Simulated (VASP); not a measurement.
# SmS (F-43m) in VASP: further runs

Runs on SmS. Level: PBE+U. Tasks: single point.

All numbers are computed with VASP 6.6.1; they aren't measurements. Logs are shortened: lines on timing, memory, paths and dates and some standing lists are left out, and cuts for length are marked.

### Step 1. The cell of the first run

The structure is cubic, space group F-43m (No. 216). Conventional cell: a = 6.621 Å, b = 6.621 Å, c = 6.621 Å, α = 90.00°, β = 90.00°, γ = 90.00°. Sm (site symmetry -43m) has 4 S at 2.87 Å within 3.8 Å. Within 3.8 Å of S (site symmetry -43m) lie 4 Sm at 2.87 Å.

### Step 2. Single point, PBE+U, collinear spin, ferromagnetic start

INCAR

```
PREC     = Accurate       # precision mode
ENCUT    = 600            # plane-wave cutoff, eV
EDIFF    = 1E-6           # SCF threshold, eV
ISMEAR   = 0              # smearing method
SIGMA    = 0.05           # smearing width, eV
LREAL    = F              # projectors in reciprocal space
LASPH    = T              # aspherical terms in the spheres
NELM     = 200            # most SCF steps
ALGO     = Normal         # electronic algorithm
ISIF     = 2              # what is computed and relaxed
LWAVE    = F              # write WAVECAR
LCHARG   = F              # write CHGCAR
ISPIN    = 2              # spin polarisation
MAGMOM   = 6.4 0          # initial moments
LORBIT   = 11             # projections on sites
LMAXMIX  = 6              # l up to which the mixer works
LDAU     = T              # DFT+U
LDAUTYPE = 2            
LDAUL    = 3 -1           # shell
LDAUU    = 6 0            # U, eV
LDAUJ    = 0 0          
LDAUPRINT= 1            
GGA      = PE             # functional
NBANDS   = 22             # bands
GGA_COMPAT= F
```

KPOINTS

```
regular mesh
0
Gamma
  4 4 4
```

POSCAR

```
SmS
1.0
    0.0000000000      3.3104689675      3.3104689675
    3.3104689675      0.0000000000      3.3104689675
    3.3104689675      3.3104689675      0.0000000000
Sm S
1 1
Direct
    0.0000000000      0.0000000000      0.0000000000
    0.2500000000      0.2500000000      0.2500000000
```

Potentials or basis: VASP PAW PBE potentials, release 64 (Sm, S).

Started as:

```console
> cat potpaw_PBE.64/Sm/POTCAR potpaw_PBE.64/S/POTCAR > POTCAR
> mpirun -np 1 vasp_std > vasp.out
```

OUTCAR:

```text
PREC = Accurate
   ENCUT = 600
   EDIFF = 1E-6
   ISMEAR = 0
   LREAL = F
   LASPH = T
   NELM = 200
   ISIF = 2
   ISPIN = 2
   LORBIT = 11
   GGA = PE

 ion  position               nearest neighbor table
   1  0.000  0.000  0.000-   2 2.87   2 2.87   2 2.87   2 2.87
   2  0.250  0.250  0.250-   1 2.87   1 2.87   1 2.87   1 2.87

  LATTYP: Found a face centered cubic cell.
 ALAT       =     6.6209379350

  Lattice vectors:

 A1 = (   0.0000000000,   3.3104689675,   3.3104689675)
 A2 = (   3.3104689675,   0.0000000000,   3.3104689675)
 A3 = (   3.3104689675,   3.3104689675,   0.0000000000)

Analysis of symmetry for initial positions (statically):
=====================================================================
 Subroutine PRICEL returns:
 Original cell was already a primitive cell.

 Routine SETGRP: Setting up the symmetry group for a
 face centered cubic supercell.

 Subroutine GETGRP returns: Found 24 space group operations
 (whereof 24 operations were pure point group operations)
 out of a pool of 48 trial point group operations.

The static configuration has the point symmetry T_d .

Analysis of symmetry for dynamics (positions and initial velocities):
=====================================================================
 Subroutine PRICEL returns:
 Original cell was already a primitive cell.

 Routine SETGRP: Setting up the symmetry group for a
 face centered cubic supercell.

 Subroutine GETGRP returns: Found 24 space group operations
 (whereof 24 operations were pure point group operations)
 out of a pool of 48 trial point group operations.

The dynamic configuration has the point symmetry T_d .

Analysis of structural, dynamic, and magnetic symmetry:
=====================================================================
 Subroutine PRICEL returns:
 Original cell was already a primitive cell.

 Routine SETGRP: Setting up the symmetry group for a
 face centered cubic supercell.

[... 166 lines left out ...]
  o =  0.9609  v = -0.0000 -1.0000  0.0000 -0.0000 -0.0000 -0.0000 -0.0000  0.0000  0.0000  0.0000  0.0000  0.0000  0.0000  0.0000      0.0000  0.0000  0.0000  0.0000  0.0000  0.0000  0.0000  0.0000  0.0000  0.0000  0.0000  0.0000  0.0000  0.0000
  o =  0.9771  v =  0.0000 -0.0000 -0.0000  0.0000  0.1081 -0.9906  0.0837  0.0000  0.0000  0.0000  0.0000  0.0000  0.0000  0.0000      0.0000  0.0000  0.0000  0.0000  0.0000  0.0000  0.0000  0.0000  0.0000  0.0000  0.0000  0.0000  0.0000  0.0000
  o =  0.9771  v = -0.0015 -0.0000  0.0019 -0.0000  0.7831  0.1367  0.6066  0.0000  0.0000  0.0000  0.0000  0.0000  0.0000  0.0000      0.0000  0.0000  0.0000  0.0000  0.0000  0.0000  0.0000  0.0000  0.0000  0.0000  0.0000  0.0000  0.0000  0.0000
  o =  0.9771  v = -0.6124  0.0000  0.7906  0.0000 -0.0019 -0.0003 -0.0015  0.0000  0.0000  0.0000  0.0000  0.0000  0.0000  0.0000      0.0000  0.0000  0.0000  0.0000  0.0000  0.0000  0.0000  0.0000  0.0000  0.0000  0.0000  0.0000  0.0000  0.0000

 number of electron      21.9999998 magnetization       5.9767164

 Free energy of the ion-electron system (eV)
  ---------------------------------------------------
  ext. energy  EPLUGINS =         0.00000000
  ---------------------------------------------------
  free energy    TOTEN  =       -14.35761672 eV

  energy without entropy =      -14.32886702  energy(sigma->0) =      -14.34324187

 E-fermi :   2.8182     XC(G=0):  -7.9722

 val. band max:        2.8178080852   @ k =   0.5000   0.2500   0.0000
 cond. band min:       2.8209960929   @ k =   0.5000   0.2500   0.0000
 fundamental gap:      0.0031880077
 Fermi energy:         2.8182146858

 spin component 1

 k-point     1 :       0.0000    0.0000    0.0000
  band No.  band energies     occupation
      1     -37.0365      1.00000
      2     -16.8111      1.00000
      3     -16.8111      1.00000
      4     -16.8111      1.00000
      5     -10.3434      1.00000
      6      -0.9882      1.00000
[... 189 lines left out ...]
     21       8.5774      0.00000
     22       8.9703      0.00000
 Fermi energy:         2.8182146858

 spin component 2

 k-point     1 :       0.0000    0.0000    0.0000
  band No.  band energies     occupation
      1     -34.3559      1.00000
      2     -14.8629      1.00000
      3     -14.8629      1.00000
      4     -14.8629      1.00000
      5     -10.3531      1.00000
      6      -0.8621      1.00000
[... 189 lines left out ...]
     21      10.6511      0.00000
     22      10.7627      0.00000

------------------------ aborting loop because EDIFF is reached ----------------------------------------

  FORCE on cell =-STRESS in cart. coord.  units (eV):
  Direction    XX          YY          ZZ          XY          YZ          ZX
  --------------------------------------------------------------------------------------
  -------------------------------------------------------------------------------------
  Total       -0.1949383     -0.1949383     -0.1949383     -0.0000000     -0.0000000     -0.0000000
  in kB       -4.3043660     -4.3043660     -4.3043660     -0.0000000     -0.0000000     -0.0000000
  external PRESSURE =      -4.3043660 kB  Pullay stress =       0.0000000 kB

 VOLUME and BASIS-vectors are now :
 -----------------------------------------------------------------------------
  energy-cutoff  :      600.00
  volume of cell :       72.56
      direct lattice vectors                 reciprocal lattice vectors
     0.000000000  3.310468967  3.310468967    -0.151036003  0.151036003  0.151036003
     3.310468967  0.000000000  3.310468967     0.151036003 -0.151036003  0.151036003
     3.310468967  3.310468967  0.000000000     0.151036003  0.151036003 -0.151036003

 POSITION                                       TOTAL-FORCE (eV/Angst)
 -----------------------------------------------------------------------------------
      0.00000      0.00000      0.00000         0.000000      0.000000      0.000000
      1.65523      1.65523      1.65523        -0.000000     -0.000000     -0.000000
 -----------------------------------------------------------------------------------
    total drift:                               -0.000000     -0.000000     -0.000000

  FREE ENERGIE OF THE ION-ELECTRON SYSTEM (eV)
  ---------------------------------------------------
  free  energy   TOTEN  =       -14.3576167172 eV

  energy  without entropy=      -14.3288670195  energy(sigma->0) =      -14.34324187

 total charge

# of ion       s       p       d       f       tot
--------------------------------------------------
    1        2.034   5.691   0.263   5.750  13.738
    2        1.322   2.442   0.000   0.000   3.764
--------------------------------------------------
tot          3.356   8.133   0.263   5.750  17.503

 magnetization (x)

# of ion       s       p       d       f       tot
--------------------------------------------------
    1       -0.018  -0.101   0.049   5.732   5.662
    2       -0.005  -0.051   0.000   0.000  -0.056
--------------------------------------------------
tot         -0.023  -0.152   0.049   5.732   5.607
```

stdout:

```text
POSCAR found type information on POSCAR SmS
 POSCAR found :  2 types and       2 ions
 scaLAPACK will be used
 LDA part: xc-table for (Slater+PW92), standard interpolation
 POSCAR, INCAR and KPOINTS ok, starting setup
 FFT: planning ... GRIDC
 FFT: planning ... GRID_SOFT
 FFT: planning ... GRID
 WAVECAR not read
 entering main loop
```

It took 75 s on 1 thread of Intel Xeon (Emerald Rapids), shared host; peak memory 0.3 GiB.

What came out:

- Free energy: -14.3576 eV
- Pressure: -0.4 GPa
- Band gap on the k mesh: zero (filled and empty bands overlap)
- Net moment: 5.98 μB per cell
- Site moments: Sm +5.66; S -0.06 μB
- Valence electrons inside the program's atomic spheres: Sm 13.74; S 3.76

Eigenvalues of the final occupation matrices:
| site | spin | trace | eigenvalues |
| --- | --- | --- | --- |
| site 1 f | 1 | 5.75 | 0.62 0.62 0.62 0.96 0.98 0.98 0.98 |
| site 1 f | 2 | 0.01 | 0.00 0.00 0.00 0.00 0.00 0.00 0.00 |

Caveat: the k points lie up to 0.41 Å⁻¹ apart; the magnetic or orbital state may not be the lowest; spin-orbit coupling is left out, which moves the levels of the heavy elements. The state reached can hang on the start; a lower one may exist.

### Step 3. Single point, PBE+U, collinear spin (34.83 Å³/atom)

This run uses another cell than the first one, of 34.83 Å³/atom.

INCAR

```
SYSTEM = SmS
PREC = Accurate
ENCUT = 600
EDIFF = 1E-6
ISMEAR = 0
SIGMA = 0.05
LREAL = .FALSE.
LASPH = .TRUE.
NELM = 200
ALGO = Normal
ISIF = 2
LWAVE = .FALSE.
LCHARG = .FALSE.
ISPIN = 2
MAGMOM = 6.39 -0.06
LORBIT = 11
LMAXMIX = 6
LDAU = .TRUE.
LDAUTYPE = 2
LDAUL = 3 -1
LDAUU = 6 0
LDAUJ = 0 0
LDAUPRINT = 1
GGA = PE
NBANDS = 22
GGA_COMPAT = .FALSE.
```

KPOINTS

```
regular mesh
0
G
  6 6 6
  0 0 0
```

POSCAR

```
SmS
1.0
    0.0000000000      3.2657274157      3.2657274157
    3.2657274157      0.0000000000      3.2657274157
    3.2657274157      3.2657274157      0.0000000000
Sm S
1 1
Direct
    0.0000000000      0.0000000000      0.0000000000
    0.2500000000      0.2500000000      0.2500000000
```

Potentials or basis: VASP PAW PBE potentials, release 64 (Sm, S).

Started as:

```console
> cat potpaw_PBE.64/Sm/POTCAR potpaw_PBE.64/S/POTCAR > POTCAR
> mpirun -np 1 vasp_std > vasp.out
```

Wall time 1.9 min (1 thread of Intel Xeon 8481C, shared host); peak memory 0.31 GiB.

It converged, with:

```
Free energy                                           : -14.4402 eV
Pressure                                              : 0.2 GPa
Band gap on the k mesh                                : zero (filled and empty bands overlap)
Net moment                                            : 6.00 μB per cell
Site moments                                          : Sm +5.62; S -0.07 μB
Valence electrons inside the program's atomic spheres : Sm 13.72; S 3.77
```

Levels at points of the mesh, in eV from the Fermi level:
Spin up:
| k point | band 11 | band 12 | band 13 | band 14 | band 15 | band 16 | band 17 | band 18 |
| --- | --- | --- | --- | --- | --- | --- | --- | --- |
| (0.00, 0.00, 0.00) | -2.46 | -2.46 | -0.23 | 0.01 | 0.01 | 0.01 | 2.03 | 2.03 |
| (0.50, 0.00, 0.00) | -2.47 | -2.47 | -0.07 | -0.06 | 0.02 | 1.55 | 2.33 | 2.33 |
| (0.50, 0.50, 0.00) | -2.52 | -2.52 | -0.09 | -0.03 | 0.04 | 0.04 | 1.70 | 3.30 |
Spin down:
```tsv
k point	band 5	band 6	band 7	band 8	band 9	band 10	band 11	band 12
(0.00, 0.00, 0.00)	-13.27	-3.77	-3.77	-3.77	0.09	2.74	2.74	4.86
(0.50, 0.00, 0.00)	-12.80	-4.04	-3.52	-3.52	2.14	2.84	2.92	2.92
(0.50, 0.50, 0.00)	-12.65	-4.47	-3.15	-3.15	0.71	2.08	4.04	4.04
```

Eigenvalues of the final occupation matrices:
| site | spin | trace | eigenvalues |
| --- | --- | --- | --- |
| site 1 f | 1 | 5.69 | 0.59 0.59 0.59 0.97 0.98 0.98 0.98 |
| site 1 f | 2 | 0.01 | 0.00 0.00 0.00 0.00 0.00 0.00 0.00 |

Caveat: the magnetic or orbital state may not be the lowest; spin-orbit coupling is left out, which moves the levels of the heavy elements.
